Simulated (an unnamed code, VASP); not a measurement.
**Rh (linear Rh chain): VASP beside the unnamed code**

One calculation is typed for both programs; each brings its own data sets. How far apart do they land? The structure shown is the end of the unnamed-code relaxation below.

Main program and level: unnamed code; plane waves, with VASP 6.6.1 beside it; PBE.

### Step 1. Set-up

The cell holds 1 atom: 1 Rh. Cell: a = 7.500 Å, b = 7.500 Å, c = 2.244 Å, α = 90.0°, β = 90.0°, γ = 90.0°. Vacuum lies along a and b. The structure's axis is c.

### Step 2. The unnamed code: relaxation, PBE

The unnamed code runs on its default PAW (the set named soft_2) files.

This run makes the geometry at which the two programs are then compared.

Contents of input.yaml:

```yaml
crystal:
  lattice:
    - [7.5, 0.0, 0.0]
    - [0.0, 7.5, 0.0]
    - [0.0, 0.0, 2.6412]
  atoms:
    - { symbol: Rh, position: [0.5, 0.5, 0.0], spin: 1.0 }
magnetization:
  spin_polarized: true
kpoints:
  mp_grid: { grid: [1, 1, 31] }
scf:
  occupations: { method: fermi_dirac, width: 0.05 }
hamiltonian:
  xc: pbe
relax:
  cell: { fix: [a, b, alpha, beta, gamma] }
  max_steps: 60
```

Launch:

```console
> dft run input.yaml --threads 4 --pin off --max-ram 8192MiB --backend cpu --events-out ev --progress --plain --runs-dir out
```

Numbers of over 12 decimals in the logs are rounded to 6 here.

The log of the run:

```text
Engine: dft, aarch64-unknown-linux-gnu
Pseudopotentials: kind: paw
Pseudopotential: Rh, paw, valence charge 17, recommended cutoff 420 eV (normal), Rh.paw
Functional definition: PBE
  parameter kappa = 0.804
  parameter beta = 0.066725
  exchange = pbe_x(kappa = kappa, mu = beta*pi^2/3)
  correlation = pbe_c(beta = beta)
Crystal: 1 atoms, lattice volume = 148.567 Å³
Basis set: ecut = 420 eV, 2929 PW (Γ), exchange–correlation on 108×108×36 points (8 copies of the dense FFT grid, shifted against one another)
Bands: 13, of which v1, the nominal top of the filled ones, is band 9 counted from 1 (8 counted from 0)
Symmetry: 16 space group operations
Space group: P4/mmm (ITA 123), of the structure as read, at distance tolerance 5.3e-5 Å
Magnetic group: BNS 123.339 (UNI 999), of the structure as read, at distance tolerance 5.3e-5 Å
k-points: 16 of 31
Non-local potential: Rh, projectors of the file, l = 0: 3, l = 1: 2, l = 2: 2, l = 3: 1
PAW form: soft (Blöchl's): semilocal exchange-correlation on the pseudo side does not see the compensation charge
PAW one-centre angular grid: Rh, 590 points (default); XC on 64 Gauss nodes
Initial density: superposition of atomic densities (neutral atoms: chi_scale 0, normalization atom)
Starting moments: Σ|m| = 1 μB on 1 of 1 site
Initial wavefunctions: pseudopotential atomic-orbital guess
Functional: x = pbe(κ = 0.804, μ = 0.219515), c = pbe(β = 0.066725)
iter 1 solved again at ethr=7.98e-4 eV; its pass at ethr=3.10e-3 eV (dr2=1.36e-1 eV) is discarded
SCF iter   1: F=—  HF=-6399.010811 eV  |F-HF|=—  |Δ(HF+E_count)|=         —  Δρ=9.69e-3 (↑9.69e-3 ↓8.00e-3)  dr2=1.39e-1  dr2_m=2.20e-2  M=1.138 μB ∫|m|=1.138 μB  β_m=0.30  ethr=7.98e-4  ⟨swp⟩=1.0  Hψ=2787  notcnv=0
Mixer restart at iter 1: flushing history
preconditioner: auto → LDOS  [metal: Δε(μ)=0.020 eV  Ē_g=5.316 eV  σ=0.050 eV  W_gap=0.10  n_scr=20 (ndim 8)  ℏωp=9.1 eV  f_vac=0.687  D(μ)=5.94/eV (n_scr^D=54)]
spin=Collinear: LDOS preconditioning applied to the charge; magnetization (m = ρ↑ − ρ↓) channel mixes plain (no charge-response kernel on spin).
SCF iter   2: F=—  HF=-6399.129232 eV  |F-HF|=—  |Δ(HF+E_count)|=         —  Δρ=1.59e-2 (↑1.36e-2 ↓1.59e-2)  dr2=4.35e-2  dr2_m=2.88e-1  M=1.825 μB ∫|m|=1.825 μB  β_m=0.30  ethr=7.98e-4  ⟨swp⟩=2.0  Hψ=470  notcnv=0
Mixer restart at iter 2: flushing history
SCF iter   3: F=—  HF=-6399.110667 eV  |F-HF|=—  |Δ(HF+E_count)|=   1.86e-2  Δρ=1.18e-2 (↑1.05e-2 ↓1.18e-2)  dr2=1.95e-2  dr2_m=1.65e-1  M=1.874 μB ∫|m|=1.874 μB  β_m=0.65  ethr=2.56e-4  ⟨swp⟩=2.0  Hψ=493  notcnv=0
SCF iter   4: F=—  HF=-6399.104614 eV  |F-HF|=—  |Δ(HF+E_count)|=   6.05e-3  Δρ=9.88e-4 (↑9.88e-4 ↓7.52e-4)  dr2=5.03e-4  dr2_m=9.02e-4  M=1.965 μB ∫|m|=1.966 μB  β_m=0.65  ethr=1.14e-4  ⟨swp⟩=2.1  Hψ=756  notcnv=0
SCF iter   5: F=—  HF=-6399.104836 eV  |F-HF|=—  |Δ(HF+E_count)|=   2.22e-4  Δρ=4.01e-4 (↑2.48e-4 ↓4.01e-4)  dr2=2.51e-4  dr2_m=1.07e-4  M=1.965 μB ∫|m|=1.965 μB  β_m=0.83  ethr=2.96e-6  ⟨swp⟩=2.7  Hψ=844  notcnv=0
SCF iter   6: F=—  HF=-6399.105079 eV  |F-HF|=—  |Δ(HF+E_count)|=   2.43e-4  Δρ=1.96e-4 (↑1.06e-4 ↓1.96e-4)  dr2=2.92e-5  dr2_m=2.23e-5  M=1.967 μB ∫|m|=1.968 μB  β_m=0.88  ethr=1.48e-6  ⟨swp⟩=2.0  Hψ=676  notcnv=0
SCF iter   7: F=—  HF=-6399.105087 eV  |F-HF|=—  |Δ(HF+E_count)|=   8.06e-6  Δρ=1.22e-4 (↑1.69e-5 ↓1.22e-4)  dr2=4.49e-6  dr2_m=5.80e-6  M=1.968 μB ∫|m|=1.969 μB  β_m=0.94  ethr=1.72e-7  ⟨swp⟩=2.0  Hψ=771  notcnv=0
SCF iter   8: F=—  HF=-6399.105104 eV  |F-HF|=—  |Δ(HF+E_count)|=   1.67e-5  Δρ=1.40e-4 (↑1.44e-5 ↓1.40e-4)  dr2=6.17e-6  dr2_m=7.22e-6  M=1.968 μB ∫|m|=1.968 μB  β_m=0.94  ethr=2.64e-8  ⟨swp⟩=2.1  Hψ=796  notcnv=0
SCF iter   9: F=—  HF=-6399.105115 eV  |F-HF|=—  |Δ(HF+E_count)|=   1.15e-5  Δρ=1.44e-4 (↑1.12e-5 ↓1.44e-4)  dr2=4.80e-6  dr2_m=7.88e-6  M=1.968 μB ∫|m|=1.968 μB  β_m=0.97  ethr=2.64e-8  ⟨swp⟩=2.0  Hψ=672  notcnv=0
SCF iter  10: F=-6399.105140 eV  HF=-6399.105136 eV  |F-HF|=4.32e-6  |Δ(HF+E_count)|=   2.05e-5  Δρ=1.56e-4 (↑9.30e-6 ↓1.56e-4)  dr2=5.08e-6  dr2_m=9.22e-6  M=1.968 μB ∫|m|=1.969 μB  β_m=0.99  ethr=2.64e-8  ⟨swp⟩=2.2  Hψ=699  notcnv=0
SCF iter  11: F=-6399.105189 eV  HF=-6399.105183 eV  |F-HF|=6.17e-6  |Δ(HF+E_count)|=   4.71e-5  Δρ=1.82e-4 (↑1.17e-5 ↓1.82e-4)  dr2=6.99e-6  dr2_m=1.26e-5  M=1.968 μB ∫|m|=1.969 μB  β_m=0.97  ethr=2.64e-8  ⟨swp⟩=2.4  Hψ=774  notcnv=0
SCF iter  12: F=-6399.105309 eV  HF=-6399.105300 eV  |F-HF|=9.59e-6  |Δ(HF+E_count)|=   1.17e-4  Δρ=2.32e-4 (↑1.46e-5 ↓2.32e-4)  dr2=1.17e-5  dr2_m=2.05e-5  M=1.968 μB ∫|m|=1.969 μB  β_m=0.96  ethr=2.64e-8  ⟨swp⟩=3.2  Hψ=903  notcnv=0
SCF iter  13: F=-6399.105633 eV  HF=-6399.105614 eV  |F-HF|=1.87e-5  |Δ(HF+E_count)|=   3.14e-4  Δρ=3.26e-4 (↑1.97e-5 ↓3.26e-4)  dr2=2.43e-5  dr2_m=4.04e-5  M=1.968 μB ∫|m|=1.969 μB  β_m=0.43  ethr=2.64e-8  ⟨swp⟩=3.0  Hψ=986  notcnv=0
[...]
iter 8 did not close the SCF: its close was put off for a magnetic moment that had not settled (scf_convergence_deferred on its scf_iter line)
SCF iter   8: F=-6399.674818 eV  HF=-6399.674818 eV  |F-HF|=2.88e-10  |Δ(HF+E_count)|=   2.06e-9  Δρ=6.41e-7 (↑3.38e-7 ↓6.41e-7)  dr2=1.03e-10  dr2_m=2.44e-10  M=0.356 μB ∫|m|=0.357 μB  β_m=0.81  ethr=1.21e-12  ⟨swp⟩=1.0  Hψ=1177  notcnv=0
SCF iter   9: F=-6399.674818 eV  HF=-6399.674818 eV  |F-HF|=3.82e-11  |Δ(HF+E_count)|=  3.77e-10  Δρ=2.30e-7 (↑4.63e-8 ↓2.30e-7)  dr2=7.08e-11  dr2_m=1.44e-11  M=0.356 μB ∫|m|=0.357 μB  ethr=1.00e-12  ⟨swp⟩=1.0  Hψ=1172  notcnv=0
SCF 5 converged in 9 iterations: F = -6399.674818 eV  dr2 = 7.08e-11
relax step   5: F+E_penalty+E_count = -6399.67481758 eV  Δ(F+E_penalty+E_count) = -7.855e-4 eV  max|allowed force component| = 0.000e0 eV/Å  Δτ_max = 0.0000 Å  P = -0.037 GPa  Ω = 125.985 Å³  energy of the carried Pulay correction = +1.468e-3 eV  fix = [a, b, alpha, beta, gamma]  reactions: a -0.156, b -0.156 GPa  (9 SCF iters, dr2 threshold 1.00e-7 eV, accepted)
[...]
relax step   6: F+E_penalty+E_count = -6399.67495658 eV  Δ(F+E_penalty+E_count) = -1.390e-4 eV  max|allowed force component| = 0.000e0 eV/Å  Δτ_max = 0.0000 Å  P = -0.103 GPa  Ω = 126.232 Å³  energy of the carried Pulay correction = +1.451e-3 eV  fix = [a, b, alpha, beta, gamma]  reactions: a -0.156, b -0.156 GPa  (7 SCF iters, dr2 threshold 1.00e-7 eV, accepted)
[...]
relax step   7: F+E_penalty+E_count = -6399.67192478 eV  Δ(F+E_penalty+E_count) = +3.032e-3 eV  max|allowed force component| = 0.000e0 eV/Å  Δτ_max = 0.0000 Å  P = -0.102 GPa  Ω = 126.232 Å³  fix = [a, b, alpha, beta, gamma]  reactions: a -0.154, b -0.154 GPa  stress off target by 2.77e-3 GPa on what of the cell is left free  SCF on the basis re-selected at this cell (its energy is not comparable with the rows above)  (10 SCF iters)
basis re-selected at this cell: Δ(F+E_penalty+E_count) = +3.032e-3 eV, ΔP = +0.001 GPa vs the last step (what re-selecting the basis moved, of the pressure what is left beyond the Pulay correction that the steps carried, after the strain that the cell walked since its last selection, with what the two solves' SCF thresholds leave and, on support functions, any second-order correction that the steps lacked; it is no measure of the basis error at this ecutwfc). The dense FFT grid was sized anew with the basis: this SCF ran on 54×54×15 points, the steps before it on 54×54×18, so part of this shift can come from that change (see relax.cell in the input reference). [rest of the remark cut]
SCF converged after 10 iterations
Magnetization: 0.3615 μB (8.6808 up, 8.3192 down)
Absolute magnetization: 0.3616 μB (∫|ρ↑−ρ↓|, with the PAW one-centre terms)
Spin contamination: 0.0008 ħ² per cell (⟨S²⟩ above its minimum at these occupations)
Per-site moments (μB) at R_I (Å): [(0.267525, 0.925701)]
Free energy (F): -6399.671925 eV
Harris-Foulkes:  -6399.671925 eV  (|F-HF|=2.73e-12)
Internal energy: -6399.645950 eV  (E = F + TS)
E sigma→0 (E₀):  -6399.658937 eV
Entropy (-TS):   -0.025975 eV (-25.975 meV/atom)
Fermi energy:    -2.323841 eV
--- Per-component energies (eV) ---
  E_band       = -485.833058
  E_kinetic    = 573.208937
  E_local      = -5364.914006  (includes V_loc(G=0)·N_el)
  E_nonlocal   = 360.735359
  E_hartree    = 2246.995479
  E_xc         = -218.334365
  E_vxc        = -273.492484  (∫ρ·V_xc dr)
  E_paw        = -3589.599321  (= ΣΔE_a)
  E_vpaw       = -275.362766  (= ΣTr[D̂ρ^β])
  E_aug_tail   = 0.000906  (compensation charges beyond the density's cutoff)
  E_ewald      = -407.738939
  E_smearing   = -0.025975  (= −TS)
  E_closure    = -0.000000  (closes the sum)
  Σ components = -6399.671925   (vs F -6399.671925, Δ=0.00e0)
--- Forces (eV/Å), atoms counted from 1 ---
  atom   1  Rh     0.00000000    -0.00000000    -0.00000000
  max |Σ_I F_I| component: 1.26e-28 eV/Å
--- Stress (GPa, compression-positive) ---
       -0.154314      -0.000000       0.000000
       -0.000000      -0.154314       0.000000
        0.000000       0.000000       0.002766
  P = ⅓ Tr σ = -0.1020 GPa (-1.020 kbar)
--- Relaxed structure (6 steps of the walk, 6 accepted, 1 SCFs on fresh bases) ---
  F+E_penalty+E_count = -6399.67192478 eV   max|allowed force component| = 0.000e0 eV/Å   (the final SCF, on the basis selected at the relaxed cell)
  cell:  # Å, volume = 126.2320 Å³
    - [7.5, 0.0, 0.0]
    - [0.0, 7.5, 0.0]
    - [0.0, 0.0, 2.244124]
  atoms:
    - { symbol: Rh, position: [0.5, 0.5, 0.0] }
```

The job ended after 12 s (4 threads of Arm Neoverse V1, shared host).

The column dr2 measures how far the density is from self-consistency, as an energy; F and HF (Harris–Foulkes) agree once it is small.

### Step 3. VASP: single point, PBE

The same cell, functional, mesh and smearing now go to VASP, with its own data sets.

Lines of VASP's logs that name or quote its potential files are left out.

Contents of INCAR:

```
SYSTEM = Rh
PREC = Accurate
ENCUT = 500
EDIFF = 1E-06
NELM = 200
ISMEAR = -1
SIGMA = 0.05
LREAL = .FALSE.
ALGO = Normal
GGA = PE
NBANDS = 15
ISPIN = 2
MAGMOM = 0.27
LASPH = .TRUE.
LMAXMIX = 4
LORBIT = 11
LWAVE = .FALSE.
LCHARG = .FALSE.
ISIF = 2
GGA_COMPAT = .FALSE.
```

Contents of POSCAR:

```
Rh
1.0
    7.5000000000      0.0000000000      0.0000000000
    0.0000000000      7.5000000000      0.0000000000
    0.0000000000      0.0000000000      2.2441243740
Rh
1
Direct
    0.5000000000      0.5000000000      0.0000000000
```

Contents of KPOINTS:

```
Automatic mesh
0
Gamma
1 1 31
0 0 0
```

The projector-augmented-wave data sets are Rh_pv (PBE family, release 64).

Launch:

```console
> mpirun -np 1 vasp_std
```

The log of the run:

```text
[banner, memory and clock lines left out]
running    1 mpi-ranks, on    1 nodes
 distrk:  each k-point on    1 cores,    1 groups
 distr:  one band on    1 cores,    1 groups

 POSCAR found type information on POSCAR Rh
 POSCAR found :  1 types and       1 ions
 LDA part: xc-table for (Slater+PW92), standard interpolation
 POSCAR, INCAR and KPOINTS ok, starting setup
 FFT: planning ... GRIDC
 FFT: planning ... GRID_SOFT
 FFT: planning ... GRID
 WAVECAR not read
 entering main loop
       N       E                     dE             d eps       ncg     rms          rms(c)
DAV:   1     0.671182620461E+02    0.67118E+02   -0.81162E+03  1216   0.717E+02
DAV:   2    -0.250958500162E+01   -0.69628E+02   -0.63033E+02  1142   0.182E+02
DAV:   3    -0.417943577967E+01   -0.16699E+01   -0.16342E+01  1065   0.289E+01
DAV:   4    -0.419277903526E+01   -0.13343E-01   -0.13335E-01  1426   0.284E+00
DAV:   5    -0.419292520175E+01   -0.14617E-03   -0.14617E-03  1114   0.262E-01    0.608E+00
DAV:   6    -0.402830539611E+01    0.16462E+00   -0.94587E-02  1016   0.246E+00    0.337E+00
DAV:   7    -0.403833442398E+01   -0.10029E-01   -0.53389E-02  1044   0.162E+00    0.144E+00
DAV:   8    -0.402821477056E+01    0.10120E-01   -0.18645E-02   981   0.104E+00    0.709E-01
DAV:   9    -0.401218127783E+01    0.16033E-01   -0.12081E-02  1002   0.669E-01    0.232E-01
DAV:  10    -0.402399050880E+01   -0.11809E-01   -0.28613E-03   960   0.298E-01    0.112E-01
DAV:  11    -0.403553431051E+01   -0.11544E-01   -0.63779E-03   981   0.254E-01    0.845E-02
DAV:  12    -0.403572881307E+01   -0.19450E-03   -0.29112E-04  1030   0.764E-02    0.305E-02
DAV:  13    -0.403578786677E+01   -0.59054E-04   -0.11592E-04   974   0.551E-02    0.237E-02
DAV:  14    -0.403579306124E+01   -0.51945E-05   -0.41945E-06  1137   0.132E-02    0.161E-02
DAV:  15    -0.403580191639E+01   -0.88551E-05   -0.96042E-06   981   0.181E-02    0.737E-03
DAV:  16    -0.403579756772E+01    0.43487E-05   -0.24478E-06   906   0.931E-03    0.439E-03
DAV:  17    -0.403579680086E+01    0.76686E-06   -0.13163E-06   812   0.708E-03
   1 F= -.40357968E+01 E0= -.40231677E+01  d E =-.252582E-01  mag=     0.3876
```

Parts of OUTCAR (step 3):

```text
ion  position               nearest neighbor table
   1  0.500  0.500  0.000-

  LATTYP: Found a simple tetragonal cell.
 ALAT       =     7.5000000000
 C/A-ratio  =     0.2992165832

 Subroutine GETGRP returns: Found 16 space group operations
 (whereof 16 operations were pure point group operations)

The static configuration has the point symmetry D_4h.

 Found     16 irreducible k-points:

   k-points           NKPTS =     16   k-points in BZ     NKDIM =     16   number of bands    NBANDS=     15

   dimension x,y,z NGX =    56 NGY =   56 NGZ =   16
   dimension x,y,z NGXF=   112 NGYF=  112 NGZF=   32

   ENCUT  =  500.0 eV  36.75 Ry    6.06 a.u.  13.67 13.67  4.09*2*pi/ulx,y,z

   NELECT =      15.0000    total number of electrons

 k-points in reciprocal lattice and weights: Automatic mesh
   0.00000000  0.00000000  0.00000000       0.032
   0.00000000  0.00000000  0.03225806       0.065
   0.00000000  0.00000000  0.06451613       0.065
   0.00000000  0.00000000  0.09677419       0.065
   0.00000000  0.00000000  0.12903226       0.065
   0.00000000  0.00000000  0.16129032       0.065
   0.00000000  0.00000000  0.19354839       0.065
   0.00000000  0.00000000  0.22580645       0.065
   0.00000000  0.00000000  0.25806452       0.065
[...]
0.00000000  0.00000000  0.45161290       0.065
   0.00000000  0.00000000  0.48387097       0.065

 average (electrostatic) potential at core
       1 -85.2108

 E-fermi :  -3.4694

 spin component 1
 k-point     1 :       0.0000    0.0000    0.0000
  band No.  band energies     occupation
    ...
      3     -49.1265      1.00000
      4      -9.3991      1.00000
      5      -5.0180      1.00000
      6      -5.0134      1.00000
      7      -4.5643      1.00000
      8      -2.2340      0.00000
      9      -2.2340      0.00000
     10      -0.3168      0.00000
     11      -0.3168      0.00000
     12       1.4936      0.00000
    ...

 k-point     2 :       0.0000    0.0000    0.0323
  band No.  band energies     occupation
    ...
      3     -49.1241      1.00000
      4      -9.3258      1.00000
      5      -5.0061      1.00000
      6      -5.0016      1.00000
      7      -4.5376      1.00000
      8      -2.3678      0.00000
      9      -2.3678      0.00000
     10      -0.2107      0.00000
     11      -0.2107      0.00000
     12       1.5238      0.00000
    ...

 k-point     3 :       0.0000    0.0000    0.0645
  band No.  band energies     occupation
    ...
      3     -49.1167      1.00000
      4      -9.1080      1.00000
      5      -4.9708      1.00000
      6      -4.9665      1.00000
      7      -4.4574      1.00000
      8      -2.7064      0.00000
      9      -2.7064      0.00000
     10       0.0503      0.00000
     11       0.0503      0.00000
     12       1.6143      0.00000
    ...

 k-point     4 :       0.0000    0.0000    0.0968
  band No.  band energies     occupation
    ...
      3     -49.1047      1.00000
      4      -8.7519      1.00000
      5      -4.9131      1.00000
      6      -4.9092      1.00000
      7      -4.3230      1.00000
      8      -3.1557      0.00188
      9      -3.1557      0.00188
     10       0.3871      0.00000
     11       0.3871      0.00000
     12       1.7651      0.00000
    ...

 k-point     5 :       0.0000    0.0000    0.1290
  band No.  band energies     occupation
    ...
      5      -4.8348      1.00000
      6      -4.8313      1.00000
      7      -4.1331      1.00000
      8      -3.6586      0.97775
      9      -3.6586      0.97775
     10       0.7640      0.00000
     11       0.7640      0.00000
     12       1.9765      0.00000
     13       3.1218      0.00000
     14       5.0539      0.00000
    ...

 k-point     6 :       0.0000    0.0000    0.1613
  band No.  band energies     occupation
    ...
      5      -4.7383      1.00000
      6      -4.7353      1.00000
      7      -4.1828      1.00000
      8      -4.1828      1.00000
      9      -3.8846      0.99975
     10       1.1721      0.00000
     11       1.1721      0.00000
     12       2.2483      0.00000
     13       3.3858      0.00000
     14       5.3644      0.00000
    ...

  Total       -0.1200635     -0.1200635      0.1569996      0.0000000      0.0000000      0.0000000
  in kB       -1.5238845     -1.5238845      1.9926900      0.0000000      0.0000000      0.0000000
  external PRESSURE =      -0.3516930 kB  Pullay stress =       0.0000000 kB

  energy-cutoff  :      500.00
  volume of cell :      126.23
      direct lattice vectors                 reciprocal lattice vectors
     7.500000000  0.000000000  0.000000000     0.133333333  0.000000000  0.000000000
     0.000000000  7.500000000  0.000000000     0.000000000  0.133333333  0.000000000
     0.000000000  0.000000000  2.244124374     0.000000000  0.000000000  0.445608101

 POSITION                                       TOTAL-FORCE (eV/Angst)
 -----------------------------------------------------------------------------------
      3.75000      3.75000      0.00000         0.000000      0.000000      0.000000
 -----------------------------------------------------------------------------------
    total drift:                                0.000000      0.000000      0.000000

  FREE ENERGIE OF THE ION-ELECTRON SYSTEM (eV)
  ---------------------------------------------------
  free  energy   TOTEN  =        -4.0357968009 eV

  energy  without entropy=       -4.0105386163  energy(sigma->0) =       -4.02316771

 total charge
# of ion       s       p       d       tot
------------------------------------------
    1        0.366   6.098   7.305  13.769

 magnetization (x)
# of ion       s       p       d       tot
------------------------------------------
    1        0.018   0.004   0.325   0.346

[... 6 further parts left out ...]
```

### Step 4. Comparison

Known differences besides the potentials themselves: VASP starts from the moments at which the unnamed code ended; the data sets hold 17 valence electrons in the unnamed code (on its default PAW (the set named soft_2) files) and 15 in VASP; the cutoff is 420 eV in the unnamed code and 500 eV in VASP; the unnamed code's pressure holds a Pulay correction, VASP's none; site moments are counted in spheres of each program's own size. Total energies have different zeros and are not compared.

Both answers:

```
          quantity  unnamed  VASP  difference
    pressure (GPa)   -0.10  -0.04       -0.07
 total moment (μB)    0.36   0.39       -0.03
moment on Rh1 (μB)    0.27   0.35       -0.08
```

### Step 5. Summary of results

```
difference in total moment (single point, PBE) : -0.026 μB
```

**Reading.** The difference in total moment is -0.026 μB (single point, PBE). The data sets hold unlike numbers of valence electrons (17 in the unnamed code and 15 in VASP), so part of the differences may come from the potentials. Such differences can come from data sets, numerical settings and the points named under the comparisons, not from the functional's error against experiment.

[Lines on the potential files, build, host, timing and source positions are cut from VASP's logs without a mark.]

[Logs are printed without paths, hosts, clocks, repeated set-up lines and the standing remarks that a program may print on its own settings, such as how far it seeks lower states.]

[Hosts, paths, dates, database ids (printed as entryN), source tags and the programs' standing remarks are cut or masked in the printed files.]

[VASP runs that did not converge can be left out without a line of their own.]
